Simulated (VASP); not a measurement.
Given:

```
CELL_PARAMETERS angstrom
     -2.96312     2.84460     1.61388
      2.96312    -2.84460     1.61388
      2.96312     2.84460    -1.61388
ATOMIC_POSITIONS crystal
  Sn 0.25000 0.75000 0.50000
  Sn 0.00000 0.00000 0.00000
```

Level of theory: PBE GGA, VASP's PBE PAW potentials (set 64) (plane waves; VASP). Settings: 480 eV cut-off, 12×12×12 Γ-centred mesh, first-order Methfessel-Paxton smearing of 0.10 eV, potentials Sn_d.

**Question.** Give the force on each atom (eV/Å).

**Answer.** 
| atom | Fx | Fy | Fz |
|---|---|---|---|
| Sn1 | 0.000 | 0.000 | -0.151 |
| Sn2 | 0.000 | 0.000 | 0.151 |

**Question.** Give the stress tensor in GPa (positive for a compressed cell).

**Answer.** 
```
0.74  0.00  0.00
0.00  5.69  0.00
0.00  0.00  0.81
```
The pressure is its mean diagonal, 2.42 GPa.

The compound is Sn in the beta structure. This cell was strained or had an atom moved on purpose.
